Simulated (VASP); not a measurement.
Write the native input for VASP 6.6.1 that does the following.

| Item | Value |
| --- | --- |
| Task | single point |
| Functional | PBE |
| Potentials or basis | VASP PAW PBE potentials, release 64 (Mg, N, Be, F, La) |
| Cutoff | 520 eV |
| k mesh | 4 × 3 × 2 |
| Occupations | methfessel-paxton, width 0.15 eV |
| Spin | no spin polarisation |
| Dipole correction | no |
| Further INCAR settings | ALGO = Normal; EDIFF = 1e-07; NBANDS = 45 |

The structure of LaMg2Be4N4F3 (an interface model) lies in POSCAR:

```
LaMg2Be4N4F3
1.0
    3.3816880000      0.0388240000     -0.0131060000
    0.9989830000      4.5644520000     -0.0066930000
   -0.0361420000     -0.0063080000      9.5279000000
Mg N Be F La
2 4 4 3 1
Direct
    0.1459257157      0.8385124100      0.1046396022
    0.6833900946      0.7493860761      0.4403473117
    0.5910364023      0.0978532185      0.1101325638
    0.2028215377      0.0254211021      0.3458693230
    0.6513163357      0.5160693255      0.2403884596
    0.2217592238      0.5336782083      0.5028765294
    0.6858168044      0.3685986885      0.0520248267
    0.2170952660      0.4141414212      0.3324579497
    0.8423965379      0.1863067912      0.2280609998
    0.1137139668      0.2131932763      0.5089263361
    0.3487443887      0.4548951074      0.8382268136
    0.9706333709      0.0835721653      0.6387138267
   -0.0083693528     -0.0786667458      0.8764240593
    0.6721810308      0.7465173189      0.7454384539
```

The cell was built by a generator and needn't be a form met in nature.

These files were run (other wordings do the same):

INCAR

```
ALGO = Normal
EDIFF = 1E-7
ENCUT = 520
GGA = PE
ISIF = 2
ISMEAR = 1
LASPH = True
LCHARG = True
LELF = True
LREAL = False
LVHAR = True
LWAVE = False
NBANDS = 45
NELM = 100
PREC = Accurate
SIGMA = 0.15
```

KPOINTS

```
k-points
0
Gamma
  4 3 2
```

Potentials or basis: VASP PAW PBE potentials, release 64 (Mg, N, Be, F, La).

Launch:

```bash
$ cat potpaw_PBE.64/Mg/POTCAR potpaw_PBE.64/N/POTCAR potpaw_PBE.64/Be/POTCAR potpaw_PBE.64/F/POTCAR potpaw_PBE.64/La/POTCAR > POTCAR
$ mpirun -np 1 vasp_std > vasp.out
```

Results of the run:

```
Pressure               : 17.7 GPa
Largest force          : 5.585 eV/Å
Band gap on the k mesh : 0.12 eV, direct
```

Caveat: the k mesh is coarse (spacing up to 0.48 Å⁻¹), so the values aren't converged; so large a pressure means that the cell lies far from this level's equilibrium, or that cutoff or potentials fall short; spin-orbit coupling is left out, which moves the levels of the heavy elements.

Wall time 83 s on 1 thread of AMD EPYC 9R45 96-Core Processor (Zen 5), on a shared host, peak memory 0.3 GiB.
